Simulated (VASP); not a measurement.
# Mg2H6Os (Fm-3m) in VASP: single point with r2SCAN

Aim: the single point of Mg2H6Os with r2SCAN.

Program: VASP 6.6.1. These are calculated values, not measurements. Logs are shortened: lines on timing, memory, paths and dates and some standing lists are left out, and cuts for length are marked.

### 1 The cell of the first run

It takes space group Fm-3m (No. 225, cubic). Conventional cell: a = 5.518 Å, b = 5.518 Å, c = 5.518 Å, α = 90.00°, β = 90.00°, γ = 90.00°. H (site symmetry 4mm) has 1 Os at 1.39 Å and 8 H at 1.94 to 1.97 Å and 4 Mg at 1.95 Å within 2.0 Å. Within 2.6 Å of Mg (site symmetry -43m) lie 12 H at 1.95 Å and 4 Os at 2.39 Å. Within 1.9 Å of Os (site symmetry m-3m) lie 6 H at 1.39 Å.

### 2 Single point, r2SCAN

The input, POSCAR:

```
Mg2H6Os
1.0
    0.0000000000      2.7588960000      2.7588960000
    2.7588960000      0.0000000000      2.7588960000
    2.7588960000      2.7588960000      0.0000000000
H Mg Os
6 2 1
Direct
    0.7480000000      0.2520000000      0.2520000000
    0.2520000000      0.7480000000      0.2520000000
    0.2520000000      0.7480000000      0.7480000000
    0.7480000000      0.2520000000      0.7480000000
    0.2520000000      0.2520000000      0.7480000000
    0.7480000000      0.7480000000      0.2520000000
    0.2500000000      0.2500000000      0.2500000000
    0.7500000000      0.7500000000      0.7500000000
    0.0000000000      0.0000000000      0.0000000000
```

The input, INCAR.step1:

```
SYSTEM = Mg2H6Os
PREC = Accurate
ENCUT = 660
ISMEAR = 0
SIGMA = 0.0235
LREAL = .False.
LASPH = .True.
NELM = 120
NBANDS = 19
GGA = PE
ALGO = Normal
EDIFF = 1E-5
LWAVE = .True.
LCHARG = .False.
GGA_COMPAT = .False.
```

The input, INCAR.step2:

```
SYSTEM = Mg2H6Os
PREC = Accurate
ENCUT = 660
EDIFF = 1E-6
ISMEAR = 0
SIGMA = 0.0235
LREAL = .False.
LASPH = .True.
NELM = 120
ALGO = Normal
ISIF = 2
LWAVE = .False.
LCHARG = .False.
METAGGA = R2SCAN
LMIXTAU = .True.
NBANDS = 19
ISTART = 1
GGA_COMPAT = .False.
```

The input, KPOINTS:

```
regular mesh
0
Gamma
  8 8 8
  0 0 0
```

Potentials or basis: VASP PAW PBE potentials, release 64 (H, Mg, Os).

Command:

```bash
$ cat potpaw_PBE.64/H/POTCAR potpaw_PBE.64/Mg/POTCAR potpaw_PBE.64/Os/POTCAR > POTCAR
$ cp INCAR.step1 INCAR
$ mpirun -np 1 vasp_std > vasp.out
$ cp INCAR.step2 INCAR
$ mpirun -np 1 vasp_std > vasp.out
```

OUTCAR:

```text
SYSTEM = Mg2H6Os
   PREC = Accurate
   ENCUT = 660
   EDIFF = 1E-6
   ISMEAR = 0
   LREAL = .False.
   LASPH = .True.
   NELM = 120
   ISIF = 2
   METAGGA = R2SCAN
   ISTART = 1

 ion  position               nearest neighbor table
   1  0.748  0.252  0.252-   9 1.39   7 1.95   7 1.95   8 1.95   8 1.95
   2  0.252  0.748  0.252-   9 1.39   7 1.95   7 1.95   8 1.95   8 1.95
   3  0.252  0.748  0.748-   9 1.39   7 1.95   8 1.95   7 1.95   8 1.95
   4  0.748  0.252  0.748-   9 1.39   7 1.95   8 1.95   7 1.95   8 1.95
   5  0.252  0.252  0.748-   9 1.39   7 1.95   7 1.95   8 1.95   8 1.95
   6  0.748  0.748  0.252-   9 1.39   7 1.95   8 1.95   7 1.95   8 1.95
   7  0.250  0.250  0.250-   1 1.95   2 1.95   5 1.95   3 1.95   4 1.95   5 1.95   2 1.95   3 1.95
                             6 1.95   1 1.95   4 1.95   6 1.95   9 2.39   9 2.39   9 2.39   9 2.39
   8  0.750  0.750  0.750-   2 1.95   3 1.95   5 1.95   1 1.95   4 1.95   5 1.95   1 1.95   2 1.95
                             6 1.95   3 1.95   4 1.95   6 1.95   9 2.39   9 2.39   9 2.39   9 2.39
   9  0.000  0.000  0.000-   1 1.39   2 1.39   3 1.39   4 1.39   5 1.39   6 1.39   8 2.39   8 2.39
                             8 2.39   7 2.39   8 2.39   7 2.39   7 2.39   7 2.39

  LATTYP: Found a face centered cubic cell.
 ALAT       =     5.5177920000

  Lattice vectors:

 A1 = (   0.0000000000,   2.7588960000,   2.7588960000)
 A2 = (   2.7588960000,   0.0000000000,   2.7588960000)
 A3 = (   2.7588960000,   2.7588960000,   0.0000000000)

Analysis of symmetry for initial positions (statically):
=====================================================================
 Subroutine PRICEL returns:
 Original cell was already a primitive cell.

 Routine SETGRP: Setting up the symmetry group for a
 face centered cubic supercell.

 Subroutine GETGRP returns: Found 48 space group operations
 (whereof 48 operations were pure point group operations)
 out of a pool of 48 trial point group operations.

The static configuration has the point symmetry O_h .

Analysis of symmetry for dynamics (positions and initial velocities):
=====================================================================
 Subroutine PRICEL returns:
 Original cell was already a primitive cell.

 Routine SETGRP: Setting up the symmetry group for a
 face centered cubic supercell.

 Subroutine GETGRP returns: Found 48 space group operations
 (whereof 48 operations were pure point group operations)
 out of a pool of 48 trial point group operations.

The dynamic configuration has the point symmetry O_h .

 Subroutine INISYM returns: Found 48 space group operations
 (whereof 48 operations are pure point group operations),
 and found     1 'primitive' translations
[... 115 lines left out ...]
   ISIF   =      2    stress and relaxation
   ISYM   =      2    0-nonsym 1-usesym 2-fastsym
   POTIM  = 0.5000    time-step for ionic-motion
   TEBEG  =    0.0;   TEEND  =   0.0 temperature during run
   PSTRESS=    0.0 pullay stress
   NELECT =      18.0000    total number of electrons
   NUPDOWN=      -1.0000    fix difference up-down
   EMIN   =  10.00;   EMAX   =-10.00  energy-range for DOS
   EFERMI =   0.00;   METHOD = LEGACY
   ISMEAR =     0;   SIGMA  =   0.02  broadening in eV -4-tet -1-fermi 0-gaus
   EFERMI_NEDOS =   21; number of points for ismear=-14 and -15
   IALGO  =     38    algorithm
   IMIX   =      4    mixing-type and parameters
     AMIX     =   0.40;   BMIX     =  1.00
     AMIX_MAG =   1.60;   BMIX_MAG =  1.00
  volume/ion in A,a.u.               =       4.67        31.49
  Fermi-wavevector in a.u.,A,eV,Ry     =   1.234299  2.332487 20.728391  1.523494
  Thomas-Fermi vector in A             =   2.368995
   LORBIT       =      0    0 simple, 1 ext, 2 COOP (PROOUT), +10 PAW based schemes
   METAGGA = R2SCAN    functional components
   LHFCALC =     F    Hartree Fock is set to
   AEXX    =    0.0000 exact exchange contribution
   IVDW    =     0    specifies the selected vdW correction
   LEPSILON=     F    determine dielectric tensor
   LRPA    =     F    only Hartree local field effects (RPA)
 non-spin polarized calculation
 Gauss-broadening in eV      SIGMA  =   0.02
  energy-cutoff  :      660.00
  volume of cell :       42.00
 maximum number of plane-waves:      1639
 NGX is ok and might be reduce to    36
   NGX = 17   NGY = 17   NGZ = 17

 number of electron      17.9999999 magnetization

 Free energy of the ion-electron system (eV)
  ---------------------------------------------------
  ext. energy  EPLUGINS =         0.00000000
  ---------------------------------------------------
  free energy    TOTEN  =       -72.24944554 eV

  energy without entropy =      -72.24944554  energy(sigma->0) =      -72.24944554

 E-fermi :   6.3853     XC(G=0): -13.3517

 val. band max:        6.1965818988   @ k =  -0.2500   0.1250   0.0000
 cond. band min:      11.6774221477   @ k =   0.3750   0.3750   0.0000
 fundamental gap:      5.4808402489
 Fermi energy:         6.3852599058

 k-point     1 :       0.0000    0.0000    0.0000
  band No.  band energies     occupation
      1      -6.8084      2.00000
      2      -1.0559      2.00000
      3      -1.0559      2.00000
      4       3.3410      2.00000
      5       3.3410      2.00000
      6       3.3410      2.00000
[... 505 lines left out ...]
      6       4.2695      2.00000
[... 11 lines left out ...]
     18      24.6656      0.00000
     19      25.6219      0.00000

 [... further k-points ...]
[... 5 lines left out ...]
  --------------------------------------------------------------------------------------
  -------------------------------------------------------------------------------------
  Total       55.5797164     55.5797164     55.5797164     -0.0000000      0.0000000      0.0000000
  in kB     2120.2688088   2120.2688088   2120.2688088     -0.0000000      0.0000000      0.0000000
  external PRESSURE =    2120.2688088 kB  Pullay stress =       0.0000000 kB

 VOLUME and BASIS-vectors are now :
 -----------------------------------------------------------------------------
  energy-cutoff  :      660.00
  volume of cell :       42.00
      direct lattice vectors                 reciprocal lattice vectors
     0.000000000  2.758896000  2.758896000    -0.181231913  0.181231913  0.181231913
     2.758896000  0.000000000  2.758896000     0.181231913 -0.181231913  0.181231913
     2.758896000  2.758896000  0.000000000     0.181231913  0.181231913 -0.181231913

 POSITION                                       TOTAL-FORCE (eV/Angst)
 -----------------------------------------------------------------------------------
      1.39048      2.75890      2.75890         8.552063     -0.000000     -0.000000
      2.75890      1.39048      2.75890        -0.000000      8.552063     -0.000000
      4.12731      2.75890      2.75890        -8.552063     -0.000000     -0.000000
      2.75890      4.12731      2.75890        -0.000000     -8.552063     -0.000000
      2.75890      2.75890      1.39048        -0.000000     -0.000000      8.552063
      2.75890      2.75890      4.12731        -0.000000     -0.000000     -8.552063
      1.37945      1.37945      1.37945        -0.000000     -0.000000      0.000000
      4.13834      4.13834      4.13834        -0.000000     -0.000000     -0.000000
      0.00000      0.00000      0.00000        -0.000000     -0.000000      0.000000
 -----------------------------------------------------------------------------------
    total drift:                               -0.000000      0.000000     -0.000000

  FREE ENERGIE OF THE ION-ELECTRON SYSTEM (eV)
  ---------------------------------------------------
  free  energy   TOTEN  =       -72.2494455371 eV

  energy  without entropy=      -72.2494455371  energy(sigma->0) =      -72.24944554
```

It took 1.8 min on 1 thread of Intel Xeon 8481C, shared host; peak memory 0.24 GiB.

What came out:

```
Free energy            : -72.2494 eV
Pressure               : 212.0 GPa
Largest force          : 8.552 eV/Å
Band gap on the k mesh : 5.48 eV (least direct gap 6.07 eV)
```

Forces on the atoms (eV/Å):
```
H    8.552  0.000  0.000
H    0.000  8.552  0.000
H   -8.552  0.000  0.000
H    0.000 -8.552  0.000
H    0.000  0.000  8.552
H    0.000  0.000 -8.552
Mg   0.000  0.000  0.000
Mg   0.000  0.000  0.000
Os   0.000  0.000  0.000
```

Caveat: the cell stands under pressure; the PAW data sets were made with another functional, which shifts forces and pressure a little; spin-orbit coupling is left out, which moves the levels of the heavy elements. A k mesh can miss the band edges.
